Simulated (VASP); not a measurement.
Computed with r2SCAN meta-GGA, VASP's PBE PAW potentials (set 64) (plane waves; VASP).

The input files of a VASP run:

POSCAR:
```
SnS
1
    3.9775621328    -0.0000000000     0.0000000000
    0.0000000000     4.4998344359     0.0000000000
    0.0000000000     0.0000000000    11.4077963829
Sn S
4 4
Direct
  0.2500000000   0.3730543632   0.6218675290
  0.2500000000   0.1269456368   0.1218675290
  0.7500000000   0.6269456368   0.3781324710
  0.7500000000   0.8730543632   0.8781324710
  0.2500000000   0.0089432144   0.3475540136
  0.2500000000   0.4910567856   0.8475540136
  0.7500000000   0.9910567856   0.6524459864
  0.7500000000   0.5089432144   0.1524459864
```

INCAR:
```
SYSTEM=SnS
PREC=Accurate; ENCUT=400; LREAL=.FALSE.
LASPH=.TRUE.
EDIFF=1E-6; NELM=100; ALGO=Normal
LMAXMIX=4; LMIXTAU=.TRUE.
ISMEAR=0; SIGMA=0.05
METAGGA=R2SCAN
IBRION=2; NSW=60; ISIF=3
EDIFFG=-0.02
LWAVE=.FALSE.; LCHARG=.FALSE.
```

File KPOINTS:
```
Automatic
0
gamma
  5 5 2
0 0 0
```

POTCAR, in this order: Sn_d S (PBE.64 set). Program: vasp_std.

The resulting files:

### OSZICAR
```
       N       E                     dE             d eps       ncg     rms          rms(c)
DAV:   1     0.721993947718E+03    0.72199E+03   -0.33174E+04  1840   0.191E+03
DAV:   2    -0.844351949475E+01   -0.73044E+03   -0.71003E+03  1768   0.570E+02
DAV:   3    -0.140777577570E+03   -0.13233E+03   -0.12702E+03  2104   0.202E+02
DAV:   4    -0.149299509772E+03   -0.85219E+01   -0.84062E+01  2040   0.533E+01
DAV:   5    -0.149646183790E+03   -0.34667E+00   -0.34636E+00  2128   0.110E+01    0.123E+01
DAV:   6    -0.142960843159E+03    0.66853E+01   -0.52203E+00  2424   0.193E+01    0.965E+00
DAV:   7    -0.134012800654E+03    0.89480E+01   -0.21283E+00  1808   0.662E+00    0.244E+00
DAV:   8    -0.135877399424E+03   -0.18646E+01   -0.16891E+00  1792   0.751E+00    0.153E+00
DAV:   9    -0.133604356076E+03    0.22730E+01   -0.33994E-01  1824   0.410E+00    0.988E-01
DAV:  10    -0.134780459374E+03   -0.11761E+01   -0.56249E-01  1824   0.366E+00    0.399E-01
DAV:  11    -0.134857976180E+03   -0.77517E-01   -0.97846E-02  1952   0.164E+00    0.502E-01
DAV:  12    -0.134781476309E+03    0.76500E-01   -0.36071E-02  1880   0.103E+00    0.427E-01
DAV:  13    -0.134845641398E+03   -0.64165E-01   -0.27537E-02  1896   0.828E-01    0.107E-01
DAV:  14    -0.134868173671E+03   -0.22532E-01   -0.58101E-03  1936   0.468E-01    0.950E-02
DAV:  15    -0.134872547431E+03   -0.43738E-02   -0.35041E-03  1840   0.372E-01    0.954E-02
DAV:  16    -0.134873611809E+03   -0.10644E-02   -0.10067E-03  1960   0.172E-01    0.407E-02
DAV:  17    -0.134873622920E+03   -0.11111E-04   -0.15216E-04  2256   0.833E-02    0.306E-02
DAV:  18    -0.134873684500E+03   -0.61580E-04   -0.10003E-04  2208   0.558E-02    0.191E-02
DAV:  19    -0.134873635048E+03    0.49452E-04   -0.82768E-05  1872   0.492E-02    0.163E-02
DAV:  20    -0.134873713086E+03   -0.78038E-04   -0.40475E-05  1872   0.387E-02    0.184E-02
DAV:  21    -0.134873716425E+03   -0.33399E-05   -0.22449E-06  1520   0.994E-03    0.147E-02
DAV:  22    -0.134873723763E+03   -0.73377E-05   -0.47975E-06  1536   0.112E-02    0.854E-03
DAV:  23    -0.134873724913E+03   -0.11495E-05   -0.29832E-06  1424   0.890E-03    0.329E-03
DAV:  24    -0.134873726394E+03   -0.14812E-05   -0.46307E-07  1056   0.452E-03    0.147E-03
DAV:  25    -0.134873727251E+03   -0.85682E-06   -0.90080E-07  1136   0.635E-03
   1 F= -.13487373E+03 E0= -.13487373E+03  d E =-.134874E+03
       N       E                     dE             d eps       ncg     rms          rms(c)
DAV:   1    -0.134876996152E+03   -0.32698E-02   -0.94770E-02  2256   0.290E+00    0.385E-01
DAV:   2    -0.134874240934E+03    0.27552E-02   -0.81227E-03  2208   0.861E-01    0.156E-01
DAV:   3    -0.134873865622E+03    0.37531E-03   -0.21080E-03  2248   0.401E-01    0.530E-02
DAV:   4    -0.134873754623E+03    0.11100E-03   -0.40000E-04  2120   0.124E-01    0.215E-02
DAV:   5    -0.134873870691E+03   -0.11607E-03   -0.17069E-04  1800   0.775E-02    0.113E-02
DAV:   6    -0.134873883020E+03   -0.12329E-04   -0.54853E-05  1824   0.439E-02    0.686E-03
DAV:   7    -0.134873893814E+03   -0.10794E-04   -0.16092E-05  1888   0.270E-02    0.233E-03
DAV:   8    -0.134873895570E+03   -0.17560E-05   -0.29254E-06  1456   0.104E-02    0.825E-04
DAV:   9    -0.134873896050E+03   -0.48005E-06   -0.46856E-07  1096   0.449E-03
   2 F= -.13487390E+03 E0= -.13487390E+03  d E =-.168799E-03
```

OUTCAR:
```
------------------------ aborting loop because EDIFF is reached ----------------------------------------
  FORCE on cell =-STRESS in cart. coord.  units (eV):
  Direction    XX          YY          ZZ          XY          YZ          ZX
  --------------------------------------------------------------------------------------
  Total        0.0175271      0.1297716      0.0490845      0.0000000      0.0000000      0.0000000
  in kB        0.1378455      1.0206164      0.3860359      0.0000000      0.0000000      0.0000000
  external PRESSURE =       0.5148326 kB  Pullay stress =       0.0000000 kB
  volume of cell :      203.72
      direct lattice vectors                 reciprocal lattice vectors
     3.972341296 -0.000000000  0.000000000     0.251740705  0.000000000  0.000000000
    -0.000000000  4.498074420  0.000000000     0.000000000  0.222317353  0.000000000
     0.000000000  0.000000000 11.401303146     0.000000000  0.000000000  0.087709272
 POSITION                                       TOTAL-FORCE (eV/Angst)
 -----------------------------------------------------------------------------------
      0.99309      1.67738      7.08986        -0.000000      0.000237     -0.017987
      0.99309      0.57165      1.38921         0.000000     -0.000237     -0.017987
      2.97926      2.82069      4.31144         0.000000     -0.000237      0.017987
      2.97926      3.92642     10.01209        -0.000000      0.000237      0.017987
      0.99309      0.03963      3.96260        -0.000000      0.000693      0.005328
      0.99309      2.20941      9.66325         0.000000     -0.000693      0.005328
      2.97926      4.45844      7.43871         0.000000     -0.000693     -0.005328
      2.97926      2.28867      1.73806        -0.000000      0.000693     -0.005328
 -----------------------------------------------------------------------------------
    total drift:                                0.000000     -0.000000     -0.000000
  FREE ENERGIE OF THE ION-ELECTRON SYSTEM (eV)
  ---------------------------------------------------
  free  energy   TOTEN  =      -134.8738960496 eV

  energy  without entropy=     -134.8738960496  energy(sigma->0) =     -134.87389605

 reached required accuracy - stopping structural energy minimisation
```
(Selected blocks of OUTCAR.)

File CONTCAR:
```
SnS
   1.00000000000000
     3.9723412962857774   -0.0000000000000000    0.0000000000000000
    -0.0000000000000000    4.4980744199465637    0.0000000000000000
     0.0000000000000000    0.0000000000000000   11.4013031457167457
  Sn              S
     4     4
Direct
     0.2500000000000000    0.3729117748652671    0.6218465842864782
     0.2500000000000000    0.1270882251347330    0.1218465842864782
     0.7500000000000000    0.6270882251347329    0.3781534157135218
     0.7500000000000000    0.8729117748652671    0.8781534157135218
     0.2500000000000000    0.0088105724004781    0.3475564055891526
     0.2500000000000000    0.4911894275995219    0.8475564055891526
     0.7500000000000000    0.9911894275995220    0.6524435944108474
     0.7500000000000000    0.5088105724004780    0.1524435944108474
```

The compound is SnS in the sg62 structure. This run relaxes it. Symmetry was kept, so distortions that lower it aren't found. The start is the result of an earlier pass.
